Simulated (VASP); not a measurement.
Here is the system:

```xyz
2
Lattice="0.0000 3.0443 3.0443 3.0443 0.0000 3.0443 3.0443 3.0443 0.0000" Properties=species:S:1:pos:R:3 pbc="T T T"
Tb     0.0000     0.0000     0.0000
Te     3.0443     3.0443     3.0443
```

These are PBEsol GGA, VASP's PBE PAW potentials (set 64) (plane waves; VASP) values and carry that method's errors. Settings: 400 eV cut-off, 12×12×12 Γ-centred mesh, tetrahedra with Blöchl corrections, potentials Tb_3 Te.

The 4f electrons are frozen in the core of the lanthanide potential, so 4f levels, which can set the real gap, and their magnetism are missing.  Unless said otherwise, spin-orbit coupling is left out, though it shifts the bands of the heavy elements here.

Tabulate the total density of states (states/eV per cell) against energy (eV; zero at the valence-band maximum or, without a gap, the Fermi level). Only 11 bands were computed, so the table stops near 2 eV; higher Tb d states lie above, and the last rows may already miss some states.

```tsv
E (eV)	DOS (states/eV)
-10.00	0.00
-9.80	0.00
-9.50	0.00
-9.30	0.00
-9.11	0.00
-8.81	0.00
-8.61	0.00
-8.41	0.00
-8.22	0.00
-7.92	0.00
-7.72	0.00
-7.53	0.00
-7.23	0.00
-7.03	0.00
-6.83	0.00
-6.54	0.00
-6.34	0.25
-6.14	0.50
-5.94	0.82
-5.65	1.63
-5.45	1.68
-5.25	1.81
-4.96	1.34
-4.76	0.27
-4.56	1.63
-4.26	3.30
-4.07	4.99
-3.87	2.84
-3.57	2.03
-3.37	1.48
-3.17	0.83
-2.98	0.47
-2.68	0.22
-2.48	0.13
-2.29	0.03
-1.99	0.01
-1.79	0.10
-1.59	0.20
-1.30	0.32
-1.10	0.41
-0.90	0.50
-0.60	0.67
-0.41	0.83
-0.21	1.01
-0.01	1.10
0.28	1.28
0.48	1.49
0.68	1.61
0.98	1.82
1.17	1.95
1.37	2.58
1.67	3.01
1.87	3.71
2.06	4.32
```
Within 2 eV below the Fermi level the largest weight inside VASP's projection spheres is Tb d.

The structure comes from a computed database's TbTe entry (Fm-3m); how it stands against other phases isn't given here. It was relaxed first. The electron count is odd and the run is not spin-polarised, which forces a metal.
